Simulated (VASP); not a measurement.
All values below come from optB88-vdW, VASP's PBE PAW potentials (set 64) (plane waves; VASP).

VASP ran on this input.

**INCAR**
```
# general
SYSTEM  =TaC
PREC    =Accurate
ENCUT   =520
LREAL   =.FALSE.   # projection in real space or not
LASPH   =.TRUE.   # aspherical one-centre terms

# electronic loop
EDIFF   =1E-7   # SCF stop (eV)
NELM    =100
ALGO    =Normal   # blocked Davidson
LMAXMIX =6   # l cut-off of mixed one-centre charges

# smearing
ISMEAR  =1
SIGMA   =0.1   # width (eV)

# functional
GGA     =BO
LUSE_VDW=.TRUE.
AGGAC   =0.0
PARAM1  =0.1833333333
PARAM2  =0.22

# ions
ISIF    =2   # forces and stress, cell fixed

# output
LWAVE   =.FALSE.
LCHARG  =.FALSE.
```

File POSCAR:
```
TaC
1
    0.0000000000     2.2418741681     2.2418741681
    2.2418741681     0.0000000000     2.2418741681
    2.2418741681     2.2418741681     0.0000000000
Ta C
1 1
Direct
  0.0000000000   0.0000000000   0.0000000000
  0.5000000000   0.5000000000   0.5000000000
```

### KPOINTS
```
K-points
0
gamma
  14 14 14
```

POTCAR, in this order: Ta_pv C (PBE.64 set). Program: vasp_std.

Problem. What will the output report for the number of irreducible k-points (NKPTS), largest plane-wave count, number of space-group operations, FFT grid (NGX, NGY, NGZ)?

Solution. 
| Quantity | Result |
|---|---|
| number of irreducible k-points (NKPTS) | 104 |
| largest plane-wave count | 620 |
| number of space-group operations | 48 |
| FFT grid (NGX, NGY, NGZ) | 24 × 24 × 24 |

The compound is TaC in the rock salt structure. It was relaxed first. The electron count is odd and the run is not spin-polarised, which forces a metal.
